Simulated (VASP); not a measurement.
# MoPd (Fm-3m) in VASP: a series of runs

The runs below take MoPd through single point, relaxation of cell and atoms, with PBE.

Everything below comes from runs of VASP 6.6.1. Logs are shortened: lines on timing, memory, paths and dates and some standing lists are left out, and cuts for length are marked.

## Step 1: The cell of the first run

The structure is cubic, space group Fm-3m (No. 225). Conventional cell: a = 5.211 Å, b = 5.211 Å, c = 5.211 Å, α = 90.00°, β = 90.00°, γ = 90.00°. Mo (site symmetry m-3m) has 6 Pd at 2.61 Å within 3.4 Å. Within 3.4 Å of Pd (site symmetry m-3m) lie 6 Mo at 2.61 Å.

The cell was generated, and may not be a known phase.

## Step 2: Single point, PBE, collinear spin

Input file INCAR:

```
SYSTEM = MoPd
PREC = Accurate ; ENCUT = 500
EDIFF = 1E-6 ; ISMEAR = 0
SIGMA = 0.1 ; LREAL = .False.
LASPH = .True. ; NELM = 200
ALGO = Normal ; ISIF = 2
LWAVE = .False. ; LCHARG = .False.
ISPIN = 2 ; MAGMOM = 1 1
LORBIT = 11 ; LMAXMIX = 4
GGA = PE ; NBANDS = 23
GGA_COMPAT = .False.
```

Input file KPOINTS:

```
Automatic mesh
0
Gamma
  6 6 6
  0 0 0
```

Input file POSCAR:

```
MoPd
1.0
    0.0000000000      2.6057146584      2.6057146584
    2.6057146584      0.0000000000      2.6057146584
    2.6057146584      2.6057146584      0.0000000000
Mo Pd
1 1
Direct
    0.5000000000      0.5000000000      0.5000000000
    0.0000000000      0.0000000000      0.0000000000
```

Potentials or basis: VASP PAW PBE potentials, release 64 (Mo_sv, Pd).

Started as:

```
$ cat potpaw_PBE.64/Mo_sv/POTCAR potpaw_PBE.64/Pd/POTCAR > POTCAR
$ mpirun -np 1 vasp_std > vasp.out
```

OUTCAR:

```text
SYSTEM = MoPd
   PREC = Accurate
   ENCUT = 500
   EDIFF = 1E-6
   ISMEAR = 0
   LREAL = .False.
   LASPH = .True.
   NELM = 200
   ISIF = 2
   ISPIN = 2
   LORBIT = 11
   GGA = PE

 ion  position               nearest neighbor table
   1  0.500  0.500  0.500-   2 2.61   2 2.61   2 2.61   2 2.61   2 2.61   2 2.61
   2  0.000  0.000  0.000-   1 2.61   1 2.61   1 2.61   1 2.61   1 2.61   1 2.61

  LATTYP: Found a face centered cubic cell.
 ALAT       =     5.2114293168

  Lattice vectors:

 A1 = (   0.0000000000,   2.6057146584,   2.6057146584)
 A2 = (   2.6057146584,   0.0000000000,   2.6057146584)
 A3 = (   2.6057146584,   2.6057146584,   0.0000000000)

Analysis of symmetry for initial positions (statically):
=====================================================================
 Subroutine PRICEL returns:
 Original cell was already a primitive cell.

 Routine SETGRP: Setting up the symmetry group for a
 face centered cubic supercell.

 Subroutine GETGRP returns: Found 48 space group operations
 (whereof 48 operations were pure point group operations)
 out of a pool of 48 trial point group operations.

The static configuration has the point symmetry O_h .

Analysis of symmetry for dynamics (positions and initial velocities):
=====================================================================
 Subroutine PRICEL returns:
 Original cell was already a primitive cell.

 Routine SETGRP: Setting up the symmetry group for a
 face centered cubic supercell.

 Subroutine GETGRP returns: Found 48 space group operations
 (whereof 48 operations were pure point group operations)
 out of a pool of 48 trial point group operations.

The dynamic configuration has the point symmetry O_h .

Analysis of structural, dynamic, and magnetic symmetry:
=====================================================================
 Subroutine PRICEL returns:
 Original cell was already a primitive cell.

 Routine SETGRP: Setting up the symmetry group for a
 face centered cubic supercell.

 Subroutine GETGRP returns: Found 48 space group operations
 (whereof 48 operations were pure point group operations)
 out of a pool of 48 trial point group operations.

The overall configuration has the point symmetry O_h .

 Subroutine INISYM returns: Found 48 space group operations
 (whereof 48 operations are pure point group operations),
 and found     1 'primitive' translations

----------------------------------------------------------------------------------------

                                     Primitive cell

  volume of cell :      35.3843

  direct lattice vectors                    reciprocal lattice vectors
     0.000000000  2.605714658  2.605714658    -0.191885937  0.191885937  0.191885937
     2.605714658  0.000000000  2.605714658     0.191885937 -0.191885937  0.191885937
     2.605714658  2.605714658  0.000000000     0.191885937  0.191885937 -0.191885937

  length of vectors
     3.685037010  3.685037010  3.685037010     0.332356193  0.332356193  0.332356193

  position of ions in fractional coordinates (direct lattice)
     0.500000000  0.500000000  0.500000000
     0.000000000  0.000000000  0.000000000

  ion indices of the primitive-cell ions
   primitive index   ion index
                 1           1
                 2           2

----------------------------------------------------------------------------------------

 KPOINTS: Automatic mesh

Automatic generation of k-mesh.
 Grid dimensions read from file:
 generate k-points for:    6    6    6

 Generating k-lattice:

  Cartesian coordinates                     Fractional coordinates (reciprocal lattice)
    -0.031980990  0.031980990  0.031980990     0.166666667  0.000000000  0.000000000
     0.031980990 -0.031980990  0.031980990     0.000000000  0.166666667  0.000000000
     0.031980990  0.031980990 -0.031980990     0.000000000  0.000000000  0.166666667

  Length of vectors
     0.055392699  0.055392699  0.055392699

  Shift w.r.t. Gamma in fractional coordinates (k-lattice)
     0.000000000  0.000000000  0.000000000

 Subroutine IBZKPT returns following result:
 ===========================================

 Found     16 irreducible k-points:

 Following reciprocal coordinates:
            Coordinates               Weight
  0.000000  0.000000  0.000000      1.000000
  0.166667  0.000000  0.000000      8.000000
  0.333333  0.000000  0.000000      8.000000
  0.500000  0.000000  0.000000      4.000000
  0.166667  0.166667  0.000000      6.000000
  0.333333  0.166667  0.000000     24.000000
[... 8 lines left out ...]
 -0.333333  0.333333  0.166667     24.000000
 -0.333333  0.500000  0.166667     12.000000
   k-points           NKPTS =     16   k-points in BZ     NKDIM =     16   number of bands    NBANDS=     23
   number of dos      NEDOS =    301   number of ions     NIONS =      2
   total plane-waves  NPLWV =  21952
   dimension x,y,z NGX =    28 NGY =   28 NGZ =   28
   dimension x,y,z NGXF=    56 NGYF=   56 NGZF=   56
   ions per type =               1   1
   NGX,Y,Z   is equivalent  to a cutoff of  12.63, 12.63, 12.63 a.u.
   NGXF,Y,Z  is equivalent  to a cutoff of  25.26, 25.26, 25.26 a.u.
 SYSTEM =  MoPd
   PREC   = accura    normal or accurate (medium, high low for compatibility)
   ISTART =      0    job   : 0-new  1-cont  2-samecut
   ICHARG =      2    charge: 1-file 2-atom 10-const
   ISPIN  =      2    spin polarized calculation?
   LNONCOLLINEAR =      F non collinear calculations
   LSORBIT =      F    spin-orbit coupling
   LASPH  =      T    aspherical Exc in radial PAW
   ENCUT  =  500.0 eV  36.75 Ry    6.06 a.u.   6.72  6.72  6.72*2*pi/ulx,y,z
   NELM   =    200;   NELMIN=  2; NELMDL= -5     # of ELM steps
   EDIFF  = 0.1E-05   stopping-criterion for ELM
   LREAL  =      F    real-space projection
   EDIFFG = 0.1E-04   stopping-criterion for IOM
   NSW    =      0    number of steps for IOM
   IBRION =     -1    ionic relax: 0-MD 1-quasi-New 2-CG
   NFREE  =      0    steps in history (QN), initial steepest desc. (CG)
   ISIF   =      2    stress and relaxation
   ISYM   =      2    0-nonsym 1-usesym 2-fastsym
   POTIM  = 0.5000    time-step for ionic-motion
   TEBEG  =    0.0;   TEEND  =   0.0 temperature during run
   PSTRESS=    0.0 pullay stress
   NELECT =      24.0000    total number of electrons
   NUPDOWN=      -1.0000    fix difference up-down
   EMIN   =  10.00;   EMAX   =-10.00  energy-range for DOS
   EFERMI =   0.00;   METHOD = LEGACY
   ISMEAR =     0;   SIGMA  =   0.10  broadening in eV -4-tet -1-fermi 0-gaus
   EFERMI_NEDOS =   21; number of points for ismear=-14 and -15
   IALGO  =     38    algorithm
   IMIX   =      4    mixing-type and parameters
     AMIX     =   0.40;   BMIX     =  1.00
     AMIX_MAG =   1.60;   BMIX_MAG =  1.00
  volume/ion in A,a.u.               =      17.69       119.39
  Fermi-wavevector in a.u.,A,eV,Ry     =   1.438385  2.718153 28.149781  2.068951
  Thomas-Fermi vector in A             =   2.557357
   LORBIT       =     11    0 simple, 1 ext, 2 COOP (PROOUT), +10 PAW based schemes
   GGA     = PE    functional components
   LHFCALC =     F    Hartree Fock is set to
   AEXX    =    0.0000 exact exchange contribution
   IVDW    =     0    specifies the selected vdW correction
   LEPSILON=     F    determine dielectric tensor
   LRPA    =     F    only Hartree local field effects (RPA)
 spin polarized calculation
 Gauss-broadening in eV      SIGMA  =   0.10
  energy-cutoff  :      500.00
  volume of cell :       35.38
 maximum number of plane-waves:       934
   NGX = 13   NGY = 13   NGZ = 13

 number of electron      24.0000000 magnetization       0.0012190

 Free energy of the ion-electron system (eV)
  ---------------------------------------------------
  ext. energy  EPLUGINS =         0.00000000
  ---------------------------------------------------
  free energy    TOTEN  =       -13.95940396 eV

  energy without entropy =      -13.94185506  energy(sigma->0) =      -13.95062951

 E-fermi :   9.5885     XC(G=0): -12.3332

 val. band max:        9.5698506420   @ k =   0.3333   0.1667   0.0000
 cond. band min:       9.6500974736   @ k =   0.5000   0.3333   0.1667
 fundamental gap:      0.0802468316
 Fermi energy:         9.5885010875

 spin component 1

 k-point     1 :       0.0000    0.0000    0.0000
  band No.  band energies     occupation
      1     -51.8969      1.00000
      2     -25.9152      1.00000
      3     -25.9152      1.00000
      4     -25.9152      1.00000
      5       2.6664      1.00000
      6       4.1994      1.00000
[... 15 lines left out ...]
     22      25.4574      0.00000
     23      27.9057      0.00000
[... 366 lines left out ...]
  band No.  band energies     occupation
      1     -51.8885      1.00000
      2     -25.9786      1.00000
      3     -25.9566      1.00000
      4     -25.9566      1.00000
      5       4.3292      1.00000
      6       4.8927      1.00000
[... 15 lines left out ...]
     22      27.9978      0.00000
     23      28.0272      0.00000
 Fermi energy:         9.5885010875

 spin component 2

 k-point     1 :       0.0000    0.0000    0.0000
  band No.  band energies     occupation
      1     -51.8962      1.00000
      2     -25.9145      1.00000
      3     -25.9145      1.00000
      4     -25.9145      1.00000
      5       2.6667      1.00000
      6       4.1995      1.00000
[... 15 lines left out ...]
     22      25.4579      0.00000
     23      27.9061      0.00000
[... 367 lines left out ...]
      1     -51.8878      1.00000
      2     -25.9779      1.00000
      3     -25.9559      1.00000
      4     -25.9559      1.00000
      5       4.3295      1.00000
      6       4.8928      1.00000
[... 15 lines left out ...]
     22      27.9980      0.00000
     23      28.0276      0.00000

------------------------ aborting loop because EDIFF is reached ----------------------------------------

  FORCE on cell =-STRESS in cart. coord.  units (eV):
  Direction    XX          YY          ZZ          XY          YZ          ZX
  --------------------------------------------------------------------------------------
  -------------------------------------------------------------------------------------
  Total        0.0277091      0.0277091      0.0277091      0.0000000      0.0000000      0.0000000
  in kB        1.2546478      1.2546478      1.2546478      0.0000000      0.0000000      0.0000000
  external PRESSURE =       1.2546478 kB  Pullay stress =       0.0000000 kB

 VOLUME and BASIS-vectors are now :
 -----------------------------------------------------------------------------
  energy-cutoff  :      500.00
  volume of cell :       35.38
      direct lattice vectors                 reciprocal lattice vectors
     0.000000000  2.605714658  2.605714658    -0.191885937  0.191885937  0.191885937
     2.605714658  0.000000000  2.605714658     0.191885937 -0.191885937  0.191885937
     2.605714658  2.605714658  0.000000000     0.191885937  0.191885937 -0.191885937

 POSITION                                       TOTAL-FORCE (eV/Angst)
 -----------------------------------------------------------------------------------
      2.60571      2.60571      2.60571         0.000000      0.000000      0.000000
      0.00000      0.00000      0.00000        -0.000000     -0.000000     -0.000000
 -----------------------------------------------------------------------------------
    total drift:                                0.000000      0.000000      0.000000

  FREE ENERGIE OF THE ION-ELECTRON SYSTEM (eV)
  ---------------------------------------------------
  free  energy   TOTEN  =       -13.9594039589 eV

  energy  without entropy=      -13.9418550638  energy(sigma->0) =      -13.95062951

 total charge

# of ion       s       p       d       tot
------------------------------------------
    1        2.311   6.118   3.758  12.187
    2        0.690   0.559   8.469   9.718
--------------------------------------------------
tot          3.001   6.677  12.227  21.905

 magnetization (x)

# of ion       s       p       d       tot
------------------------------------------
    1        0.000   0.000   0.001   0.001
    2        0.000   0.000   0.000   0.000
--------------------------------------------------
tot          0.000   0.000   0.001   0.001
```

It took 76 s on 1 thread of Intel Xeon 8481C, shared host; peak memory 0.18 GiB.

Results:

```
Free energy                                           : -13.9594 eV
Pressure                                              : 0.1 GPa
Band gap on the k mesh                                : zero (filled and empty bands overlap)
Net moment                                            : 0.00 μB per cell
Valence electrons inside the program's atomic spheres : Mo 12.19; Pd 9.72
```

Levels at points of the mesh, in eV from the Fermi level:
Spin up:
| k point | band 7 | band 8 | band 9 | band 10 | band 11 | band 12 | band 13 | band 14 | band 15 | band 16 |
| --- | --- | --- | --- | --- | --- | --- | --- | --- | --- | --- |
| (0.00, 0.00, 0.00) | -5.39 | -4.82 | -4.82 | -4.82 | 1.07 | 1.07 | 1.07 | 2.82 | 2.82 | 8.77 |
| (0.50, 0.00, 0.00) | -3.77 | -3.66 | -3.08 | -3.08 | -1.57 | -1.57 | -0.48 | 0.25 | 0.25 | 2.23 |
| (0.50, 0.50, 0.00) | -4.78 | -3.69 | -2.85 | -2.85 | -0.42 | 0.69 | 0.69 | 0.98 | 2.84 | 4.89 |
Spin down:
| k point | band 7 | band 8 | band 9 | band 10 | band 11 | band 12 | band 13 | band 14 | band 15 | band 16 |
| --- | --- | --- | --- | --- | --- | --- | --- | --- | --- | --- |
| (0.00, 0.00, 0.00) | -5.39 | -4.81 | -4.81 | -4.81 | 1.07 | 1.07 | 1.07 | 2.82 | 2.82 | 8.77 |
| (0.50, 0.00, 0.00) | -3.77 | -3.66 | -3.08 | -3.08 | -1.57 | -1.57 | -0.48 | 0.25 | 0.25 | 2.24 |
| (0.50, 0.50, 0.00) | -4.78 | -3.69 | -2.85 | -2.85 | -0.42 | 0.69 | 0.69 | 0.98 | 2.84 | 4.89 |

(Continued in part 2 of 2.)

The gap in the log of VASP goes by the Fermi energy; the results here count the filled bands.